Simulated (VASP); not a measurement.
These are PBE GGA, VASP's PBE PAW potentials (set 64) (plane waves; VASP 6.6.1) values and carry that method's errors.

The input files of a VASP run:

### POSCAR
```
Ca(ZnP)2
1
    4.0154300000     0.0000000000     0.0000000000
   -2.0077150000     3.4774640000     0.0000000000
    0.0000000000     0.0000000000     6.8128800000
Ca Zn P
1 2 2
Direct
  0.0000000000   0.0000000000   0.0000000000
  0.3333330000   0.6666670000   0.6332800000
  0.6666670000   0.3333330000   0.3667200000
  0.6666670000   0.3333330000   0.7362500000
  0.3333330000   0.6666670000   0.2637500000
```

File KPOINTS:
```
Automatic mesh
0
Gamma
6 6 3
0 0 0
```

INCAR:
```
SYSTEM = Ca(ZnP)2
PREC = Accurate
ENCUT = 400
EDIFF = 1E-6
NELM = 100
ALGO = Conjugate
LREAL = .FALSE.
LASPH = .TRUE.
ISMEAR = 0
SIGMA = 0.05
GGA = PE
LMAXMIX = 4
LWAVE = .FALSE.
LCHARG = .FALSE.
ISIF = 2
```

POTCAR, in this order: Ca_sv Zn P (PBE.64 set). Program: vasp_std.

The resulting files:

**OUTCAR**
```
 ion  position               nearest neighbor table
   1  0.000  0.000  0.000-   4 2.93   5 2.93   5 2.93   4 2.93   4 2.93   5 2.93
   2  0.333  0.667  0.633-   4 2.42   4 2.42   4 2.42   5 2.52   3 2.94   3 2.94   3 2.94
   3  0.667  0.333  0.367-   5 2.42   5 2.42   5 2.42   4 2.52   2 2.94   2 2.94   2 2.94
   4  0.667  0.333  0.736-   2 2.42   2 2.42   2 2.42   3 2.52   1 2.93   1 2.93   1 2.93
   5  0.333  0.667  0.264-   3 2.42   3 2.42   3 2.42   2 2.52   1 2.93   1 2.93   1 2.93
  LATTYP: Found a hexagonal cell.
 ALAT       =     4.0154300000
 C/A-ratio  =     1.6966750759
 Subroutine PRICEL returns:
 Original cell was already a primitive cell.
 Subroutine GETGRP returns: Found 12 space group operations
The static configuration has the point symmetry D_3d.
The dynamic configuration has the point symmetry D_3d.
 Subroutine INISYM returns: Found 12 space group operations
 Subroutine IBZKPT returns following result:
 Found     17 irreducible k-points:

 Following reciprocal coordinates:
            Coordinates               Weight
  0.000000  0.000000  0.000000      1.000000
  0.166667  0.000000  0.000000      6.000000
  0.333333  0.000000  0.000000      6.000000
  0.500000 -0.000000  0.000000      3.000000
  0.166667  0.166667  0.000000      6.000000
  0.333333  0.166667  0.000000     12.000000
  0.333333  0.333333  0.000000      2.000000
  0.000000  0.000000  0.333333      2.000000
  0.166667  0.000000  0.333333      6.000000
  0.000000  0.166667  0.333333      6.000000
  0.333333  0.000000  0.333333      6.000000
  0.000000  0.333333  0.333333      6.000000
  0.500000 -0.000000  0.333333      6.000000
  0.166667  0.166667  0.333333     12.000000
  0.333333  0.166667  0.333333     12.000000
 -0.166667  0.500000  0.333333     12.000000
  0.333333  0.333333  0.333333      4.000000
   k-points           NKPTS =     17   k-points in BZ     NKDIM =     17   number of bands    NBANDS=     26
   number of dos      NEDOS =    301   number of ions     NIONS =      5
   total plane-waves  NPLWV =  37632
...
```

OSZICAR:
```
       N       E                     dE             d eps       ncg     rms           ort
DAV:   1     0.273509799787E+03    0.27351E+03   -0.18369E+04   442   0.170E+03
DAV:   2     0.807751691429E+00   -0.27270E+03   -0.26860E+03   442   0.370E+02
DAV:   3    -0.192279050695E+02   -0.20036E+02   -0.19839E+02   442   0.106E+02
DAV:   4    -0.198843122133E+02   -0.65641E+00   -0.65539E+00   442   0.153E+01
DAV:   5    -0.198944340240E+02   -0.10122E-01   -0.10114E-01   442   0.182E+00
SDA:   6    -0.149880894778E+02    0.49063E+01   -0.10114E-01   442   0.251E+02   0.000E+00
CGA:   7    -0.179015289289E+02   -0.29134E+01   -0.30086E+01   442   0.187E+01  -0.214E+00
CGA:   8    -0.183149967472E+02   -0.41347E+00   -0.41389E+00   442   0.313E+00  -0.786E-02
CGA:   9    -0.184001761976E+02   -0.85179E-01   -0.85309E-01   442   0.793E-01  -0.146E-02
CGA:  10    -0.184206112267E+02   -0.20435E-01   -0.20407E-01   442   0.340E-01   0.308E-03
CGA:  11    -0.184276882285E+02   -0.70770E-02   -0.70769E-02   442   0.624E-02  -0.778E-04
CGA:  12    -0.184299174138E+02   -0.22292E-02   -0.22303E-02   442   0.213E-02  -0.876E-05
CGA:  13    -0.184304605768E+02   -0.54316E-03   -0.54272E-03   442   0.978E-03   0.148E-04
CGA:  14    -0.184307474971E+02   -0.28692E-03   -0.28623E-03   442   0.545E-03   0.107E-04
CGA:  15    -0.184309256235E+02   -0.17813E-03   -0.17995E-03   442   0.242E-03  -0.195E-04
CGA:  16    -0.184310328439E+02   -0.10722E-03   -0.10760E-03   442   0.136E-03  -0.170E-05
CGA:  17    -0.184310711674E+02   -0.38323E-04   -0.38274E-04   442   0.657E-04   0.270E-05
CGA:  18    -0.184310896326E+02   -0.18465E-04   -0.18506E-04   442   0.280E-04  -0.401E-05
CGA:  19    -0.184310970079E+02   -0.73753E-05   -0.73985E-05   442   0.826E-05  -0.159E-05
CGA:  20    -0.184310999998E+02   -0.29919E-05   -0.30826E-05   442   0.382E-05  -0.712E-06
CGA:  21    -0.184311010533E+02   -0.10535E-05   -0.10483E-05   442   0.180E-05   0.271E-06
SDA:  22    -0.184311014626E+02   -0.40934E-06   -0.43705E-06   442   0.674E-06   0.490E-06
   1 F= -.18431101E+02 E0= -.18431101E+02  d E =-.245151E-11
```

OUTCAR:
```
------------------------ aborting loop because EDIFF is reached ----------------------------------------
  FORCE on cell =-STRESS in cart. coord.  units (eV):
  Direction    XX          YY          ZZ          XY          YZ          ZX
  --------------------------------------------------------------------------------------
  Total        0.9020130      0.9020128      0.7394446      0.0000000      0.0000000      0.0000000
  in kB       15.1914045     15.1914011     12.4534821      0.0000000      0.0000000      0.0000000
  external PRESSURE =      14.2787626 kB  Pullay stress =       0.0000000 kB
  volume of cell :       95.13
      direct lattice vectors                 reciprocal lattice vectors
     4.015430000  0.000000000  0.000000000     0.249039331  0.143782941  0.000000000
    -2.007715000  3.477464000  0.000000000     0.000000000  0.287565881  0.000000000
     0.000000000  0.000000000  6.812880000     0.000000000  0.000000000  0.146780803
 POSITION                                       TOTAL-FORCE (eV/Angst)
 -----------------------------------------------------------------------------------
      0.00000      0.00000      0.00000         0.000000      0.000000      0.000000
     -0.00000      2.31831      4.31446         0.000000      0.000000      0.021452
      2.00772      1.15915      2.49842        -0.000000      0.000000     -0.021452
      2.00772      1.15915      5.01598        -0.000000      0.000000      0.173387
     -0.00000      2.31831      1.79690         0.000000      0.000000     -0.173387
 -----------------------------------------------------------------------------------
    total drift:                                0.000000      0.000000      0.000000
  FREE ENERGIE OF THE ION-ELECTRON SYSTEM (eV)
  ---------------------------------------------------
  free  energy   TOTEN  =       -18.4311014626 eV

  energy  without entropy=      -18.4311014626  energy(sigma->0) =      -18.43110146
```
(Selected blocks of OUTCAR.)

The structure comes from a computed database's CaZn2P2 entry (P-3m1); how it stands against other phases isn't given here. The cell was not relaxed at this level. The run is one of a series of settings (ALGO = Conjugate against the base run), some of them coarse on purpose.
